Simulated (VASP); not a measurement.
# NbTe2 (Fm-3m) in VASP: further runs

The runs below take NbTe2 through single point, with PBEsol.

Program: VASP 6.6.1. These are calculated values, not measurements. Logs are shortened: lines on timing, memory, paths and dates and some standing lists are left out, and cuts for length are marked.

### 1 The cell of the first run

It takes space group Fm-3m (No. 225, cubic). The conventional cell has a = 6.141 Å, b = 6.141 Å, c = 6.141 Å, α = 90.00°, β = 90.00°, γ = 90.00°. Nb (site symmetry m-3m) has 8 Te at 2.66 Å within 3.5 Å. Te (site symmetry -43m) has 4 Nb at 2.66 Å and 6 Te at 3.07 Å within 3.5 Å.

### 2 Single point, PBEsol

Input file INCAR:

```
PREC = Accurate
ENCUT = 500
EDIFF = 1E-6
ISMEAR = 0
SIGMA = 0.05
LREAL = F
LASPH = T
NELM = 120
ALGO = Normal
ISIF = 2
LWAVE = F
LCHARG = T
GGA = PS
LELF = T
LVHAR = T
NBANDS = 20
GGA_COMPAT = F
```

Input file KPOINTS:

```
Automatic mesh
0
Gamma
  5 5 5
```

Input file POSCAR:

```
NbTe2
1.0
    0.0000000000      3.0704909701      3.0704909701
    3.0704909701      0.0000000000      3.0704909701
    3.0704909701      3.0704909701      0.0000000000
Nb Te
1 2
Direct
    0.0000000000      0.0000000000      0.0000000000
    0.2500000000      0.2500000000      0.2500000000
    0.7500000000      0.7500000000      0.7500000000
```

Potentials or basis: VASP PAW PBE potentials, release 64 (Nb_sv, Te).

Launch:

```console
$ cat potpaw_PBE.64/Nb_sv/POTCAR potpaw_PBE.64/Te/POTCAR > POTCAR
$ mpirun -np 1 vasp_std > vasp.out
```

OUTCAR:

```text
PREC = Accurate
   ENCUT = 500
   EDIFF = 1E-6
   ISMEAR = 0
   LREAL = F
   LASPH = T
   NELM = 120
   ISIF = 2
   GGA = PS

 ion  position               nearest neighbor table
   1  0.000  0.000  0.000-   3 2.66   3 2.66   3 2.66   2 2.66   3 2.66   2 2.66   2 2.66   2 2.66

   2  0.250  0.250  0.250-   1 2.66   1 2.66   1 2.66   1 2.66   3 3.07   3 3.07   3 3.07   3 3.07
                             3 3.07   3 3.07
   3  0.750  0.750  0.750-   1 2.66   1 2.66   1 2.66   1 2.66   2 3.07   2 3.07   2 3.07   2 3.07
                             2 3.07   2 3.07

  LATTYP: Found a face centered cubic cell.
 ALAT       =     6.1409819402

  Lattice vectors:

 A1 = (   0.0000000000,   3.0704909701,   3.0704909701)
 A2 = (   3.0704909701,   0.0000000000,   3.0704909701)
 A3 = (   3.0704909701,   3.0704909701,   0.0000000000)

Analysis of symmetry for initial positions (statically):
=====================================================================
 Subroutine PRICEL returns:
 Original cell was already a primitive cell.

 Routine SETGRP: Setting up the symmetry group for a
 face centered cubic supercell.

 Subroutine GETGRP returns: Found 48 space group operations
 (whereof 48 operations were pure point group operations)
 out of a pool of 48 trial point group operations.

The static configuration has the point symmetry O_h .

Analysis of symmetry for dynamics (positions and initial velocities):
=====================================================================
 Subroutine PRICEL returns:
 Original cell was already a primitive cell.

 Routine SETGRP: Setting up the symmetry group for a
 face centered cubic supercell.

 Subroutine GETGRP returns: Found 48 space group operations
 (whereof 48 operations were pure point group operations)
 out of a pool of 48 trial point group operations.

The dynamic configuration has the point symmetry O_h .

 Subroutine INISYM returns: Found 48 space group operations
 (whereof 48 operations are pure point group operations),
 and found     1 'primitive' translations

----------------------------------------------------------------------------------------

                                     Primitive cell

  volume of cell :      57.8967

  direct lattice vectors                    reciprocal lattice vectors
     0.000000000  3.070490970  3.070490970    -0.162840407  0.162840407  0.162840407
     3.070490970  0.000000000  3.070490970     0.162840407 -0.162840407  0.162840407
     3.070490970  3.070490970  0.000000000     0.162840407  0.162840407 -0.162840407

  length of vectors
     4.342329973  4.342329973  4.342329973     0.282047859  0.282047859  0.282047859

  position of ions in fractional coordinates (direct lattice)
     0.000000000  0.000000000  0.000000000
     0.250000000  0.250000000  0.250000000
     0.750000000  0.750000000  0.750000000

  ion indices of the primitive-cell ions
   primitive index   ion index
                 1           1
                 2           2
                 3           3

----------------------------------------------------------------------------------------

 KPOINTS: Automatic mesh

Automatic generation of k-mesh.
 Grid dimensions read from file:
 generate k-points for:    5    5    5

 Generating k-lattice:

  Cartesian coordinates                     Fractional coordinates (reciprocal lattice)
    -0.032568081  0.032568081  0.032568081     0.200000000  0.000000000  0.000000000
     0.032568081 -0.032568081  0.032568081     0.000000000  0.200000000  0.000000000
     0.032568081  0.032568081 -0.032568081     0.000000000  0.000000000  0.200000000

  Length of vectors
     0.056409572  0.056409572  0.056409572

  Shift w.r.t. Gamma in fractional coordinates (k-lattice)
     0.000000000  0.000000000  0.000000000

 Subroutine IBZKPT returns following result:
 ===========================================

 Found     10 irreducible k-points:

 Following reciprocal coordinates:
            Coordinates               Weight
  0.000000  0.000000  0.000000      1.000000
  0.200000  0.000000  0.000000      8.000000
  0.400000  0.000000  0.000000      8.000000
  0.200000  0.200000  0.000000      6.000000
  0.400000  0.200000  0.000000     24.000000
 -0.400000  0.200000  0.000000     24.000000
 -0.200000  0.200000  0.000000     12.000000
  0.400000  0.400000  0.000000      6.000000
 -0.400000  0.400000  0.000000     12.000000
 -0.400000  0.400000  0.200000     24.000000
   k-points           NKPTS =     10   k-points in BZ     NKDIM =     10   number of bands    NBANDS=     20
   number of dos      NEDOS =    301   number of ions     NIONS =      3
   total plane-waves  NPLWV =  32768
   dimension x,y,z NGX =    32 NGY =   32 NGZ =   32
   dimension x,y,z NGXF=    64 NGYF=   64 NGZF=   64
   ions per type =               1   2
   NGX,Y,Z   is equivalent  to a cutoff of  12.25, 12.25, 12.25 a.u.
   NGXF,Y,Z  is equivalent  to a cutoff of  24.50, 24.50, 24.50 a.u.
 SYSTEM =  unknown system
   PREC   = accura    normal or accurate (medium, high low for compatibility)
   ISTART =      0    job   : 0-new  1-cont  2-samecut
   ICHARG =      2    charge: 1-file 2-atom 10-const
   ISPIN  =      1    spin polarized calculation?
   LNONCOLLINEAR =      F non collinear calculations
   LSORBIT =      F    spin-orbit coupling
   LASPH  =      T    aspherical Exc in radial PAW
   ENCUT  =  500.0 eV  36.75 Ry    6.06 a.u.   7.92  7.92  7.92*2*pi/ulx,y,z
   NELM   =    120;   NELMIN=  2; NELMDL= -5     # of ELM steps
   EDIFF  = 0.1E-05   stopping-criterion for ELM
   LREAL  =      F    real-space projection
   EDIFFG = 0.1E-04   stopping-criterion for IOM
   NSW    =      0    number of steps for IOM
   IBRION =     -1    ionic relax: 0-MD 1-quasi-New 2-CG
   NFREE  =      0    steps in history (QN), initial steepest desc. (CG)
   ISIF   =      2    stress and relaxation
   ISYM   =      2    0-nonsym 1-usesym 2-fastsym
   POTIM  = 0.5000    time-step for ionic-motion
   TEBEG  =    0.0;   TEEND  =   0.0 temperature during run
   PSTRESS=    0.0 pullay stress
   NELECT =      25.0000    total number of electrons
   NUPDOWN=      -1.0000    fix difference up-down
   EMIN   =  10.00;   EMAX   =-10.00  energy-range for DOS
   EFERMI =   0.00;   METHOD = LEGACY
   ISMEAR =     0;   SIGMA  =   0.05  broadening in eV -4-tet -1-fermi 0-gaus
   EFERMI_NEDOS =   21; number of points for ismear=-14 and -15
   IALGO  =     38    algorithm
   IMIX   =      4    mixing-type and parameters
     AMIX     =   0.40;   BMIX     =  1.00
     AMIX_MAG =   1.60;   BMIX_MAG =  1.00
  volume/ion in A,a.u.               =      19.30       130.24
  Fermi-wavevector in a.u.,A,eV,Ry     =   1.237382  2.338312 20.832062  1.531113
  Thomas-Fermi vector in A             =   2.371951
   LORBIT       =      0    0 simple, 1 ext, 2 COOP (PROOUT), +10 PAW based schemes
   GGA     = PS    functional components
   LHFCALC =     F    Hartree Fock is set to
   AEXX    =    0.0000 exact exchange contribution
   IVDW    =     0    specifies the selected vdW correction
   LEPSILON=     F    determine dielectric tensor
   LRPA    =     F    only Hartree local field effects (RPA)
 non-spin polarized calculation
 Gauss-broadening in eV      SIGMA  =   0.05
  energy-cutoff  :      500.00
  volume of cell :       57.90
 maximum number of plane-waves:      1479
   NGX = 15   NGY = 15   NGZ = 15

 number of electron      25.0000002 magnetization

 Free energy of the ion-electron system (eV)
  ---------------------------------------------------
  ext. energy  EPLUGINS =         0.00000000
  ---------------------------------------------------
  free energy    TOTEN  =       -15.87726892 eV

  energy without entropy =      -15.87004014  energy(sigma->0) =      -15.87365453

 E-fermi :  12.6452     XC(G=0): -11.8337

 val. band max:       12.6415217859   @ k =  -0.4000   0.2000   0.0000
 cond. band min:      12.7702411970   @ k =   0.2000   0.2000   0.0000
 fundamental gap:      0.1287194111
 Fermi energy:        12.6451935642

 k-point     1 :       0.0000    0.0000    0.0000
  band No.  band energies     occupation
      1     -41.4412      2.00000
      2     -17.7796      2.00000
      3     -17.7796      2.00000
      4     -17.7796      2.00000
      5      -2.8907      2.00000
      6       3.9678      2.00000
[... 12 lines left out ...]
     19      18.1553      0.00000
     20      18.1557      0.00000

 k-point     2 :       0.2000    0.0000    0.0000
  band No.  band energies     occupation
      1     -41.4398      2.00000
      2     -17.8125      2.00000
      3     -17.7843      2.00000
      4     -17.7843      2.00000
      5      -2.3992      2.00000
      6       2.3900      2.00000
[... 12 lines left out ...]
     19      18.8681      0.00000
     20      19.4966      0.00000

 k-point     3 :       0.4000    0.0000    0.0000
  band No.  band energies     occupation
      1     -41.4374      2.00000
      2     -17.8648      2.00000
      3     -17.7917      2.00000
      4     -17.7917      2.00000
      5      -1.1727      2.00000
      6       0.6270      2.00000
[... 12 lines left out ...]
     19      20.1881      0.00000
     20      20.1881      0.00000

 k-point     4 :       0.2000    0.2000    0.0000
  band No.  band energies     occupation
      1     -41.4393      2.00000
      2     -17.8140      2.00000
      3     -17.7905      2.00000
      4     -17.7905      2.00000
      5      -2.2313      2.00000
      6       2.2493      2.00000
[... 107 lines left out ...]
 k-point     9 :      -0.4000    0.4000    0.0000
  band No.  band energies     occupation
      1     -41.4356      2.00000
      2     -17.8647      2.00000
      3     -17.8259      2.00000
      4     -17.8073      2.00000
      5      -0.0554      2.00000
      6       0.5222      2.00000
[... 12 lines left out ...]
     19      20.4986      0.00000
     20      21.0024      0.00000

 k-point    10 :      -0.4000    0.4000    0.2000
  band No.  band energies     occupation
      1     -41.4359      2.00000
      2     -17.8537      2.00000
      3     -17.8298      2.00000
      4     -17.8062      2.00000
      5      -0.2827      2.00000
      6       0.5090      2.00000
[... 12 lines left out ...]
     19      19.2032      0.00000
     20      21.1090      0.00000

------------------------ aborting loop because EDIFF is reached ----------------------------------------

  FORCE on cell =-STRESS in cart. coord.  units (eV):
  Direction    XX          YY          ZZ          XY          YZ          ZX
  --------------------------------------------------------------------------------------
  -------------------------------------------------------------------------------------
  Total       16.2742582     16.2742582     16.2742582     -0.0000000     -0.0000000      0.0000000
  in kB      450.3584487    450.3584487    450.3584487     -0.0000000     -0.0000000      0.0000000
  external PRESSURE =     450.3584487 kB  Pullay stress =       0.0000000 kB

 VOLUME and BASIS-vectors are now :
 -----------------------------------------------------------------------------
  energy-cutoff  :      500.00
  volume of cell :       57.90
      direct lattice vectors                 reciprocal lattice vectors
     0.000000000  3.070490970  3.070490970    -0.162840407  0.162840407  0.162840407
     3.070490970  0.000000000  3.070490970     0.162840407 -0.162840407  0.162840407
     3.070490970  3.070490970  0.000000000     0.162840407  0.162840407 -0.162840407

 POSITION                                       TOTAL-FORCE (eV/Angst)
 -----------------------------------------------------------------------------------
      0.00000      0.00000      0.00000         0.000000     -0.000000     -0.000000
      1.53525      1.53525      1.53525        -0.000000     -0.000000      0.000000
      4.60574      4.60574      4.60574         0.000000      0.000000     -0.000000
 -----------------------------------------------------------------------------------
    total drift:                                0.000000     -0.000000      0.000000

  FREE ENERGIE OF THE ION-ELECTRON SYSTEM (eV)
  ---------------------------------------------------
  free  energy   TOTEN  =       -15.8772689206 eV

  energy  without entropy=      -15.8700401417  energy(sigma->0) =      -15.87365453
```

Run time: 9.3 s. Hardware: 1 thread of AMD EPYC 9R45 (Zen 5), shared host; peak memory 0.15 GiB.

Results:

```
Free energy            : -15.8773 eV
Pressure               : 45.0 GPa
Band gap on the k mesh : zero (an odd number of electrons rules out a gap without spin polarisation)
```

Caveat: the cell stands under pressure; the PAW data sets were made with another functional, which shifts forces and pressure a little; spin-orbit coupling is left out, which moves the levels of the heavy elements.

### 3 Single point, PBEsol

This run uses another cell than the first one, of 20.68 Å³/atom.

Input file INCAR:

```
ALGO     = Normal         # electronic algorithm
EDIFF    = 1E-6           # SCF threshold, eV
ENCUT    = 500            # plane-wave cutoff, eV
GGA      = PS             # functional
GGA_COMPAT= F            
ISIF     = 2              # what is computed and relaxed
ISMEAR   = 0              # smearing method
LASPH    = T              # aspherical terms in the spheres
LCHARG   = F              # write CHGCAR
LREAL    = F              # projectors in reciprocal space
LWAVE    = F              # write WAVECAR
NBANDS   = 20             # bands
NELM     = 120            # most SCF steps
PREC     = Accurate       # precision mode
SIGMA    = 0.05           # smearing width, eV
```

Input file KPOINTS:

```
k-points
0
Gamma
  5 5 5
```

Input file POSCAR:

```
NbTe2
1.0
    0.0000000000      3.1422961895      3.1422961895
    3.1422961895      0.0000000000      3.1422961895
    3.1422961895      3.1422961895      0.0000000000
Nb Te
1 2
Direct
    0.0000000000      0.0000000000      0.0000000000
    0.2500000000      0.2500000000      0.2500000000
    0.7500000000      0.7500000000      0.7500000000
```

Potentials or basis: VASP PAW PBE potentials, release 64 (Nb_sv, Te).

Launch:

```console
$ cat potpaw_PBE.64/Nb_sv/POTCAR potpaw_PBE.64/Te/POTCAR > POTCAR
$ mpirun -np 1 vasp_std > vasp.out
```

Wall time 9.1 s (1 thread of AMD EPYC 9R45 (Zen 5), shared host); peak memory 0.14 GiB.

The run converged. Its results:

```yaml
Free_energy: -16.8366 eV
Pressure: 29.9 GPa
Band_gap_on_the_k_mesh: zero (an odd number of electrons rules out a gap without spin polarisation)
```

Levels at points of the mesh, in eV from the Fermi level:
```
           k point  band 8  band 9  band 10  band 11  band 12  band 13  band 14  band 15  band 16  band 17
(0.00, 0.00, 0.00)   -6.00   -6.00    -0.80    -0.80     0.33     0.33     0.33     3.53     3.53     3.53
```

Caveat: the cell stands under pressure; the PAW data sets were made with another functional, which shifts forces and pressure a little; spin-orbit coupling is left out, which moves the levels of the heavy elements.
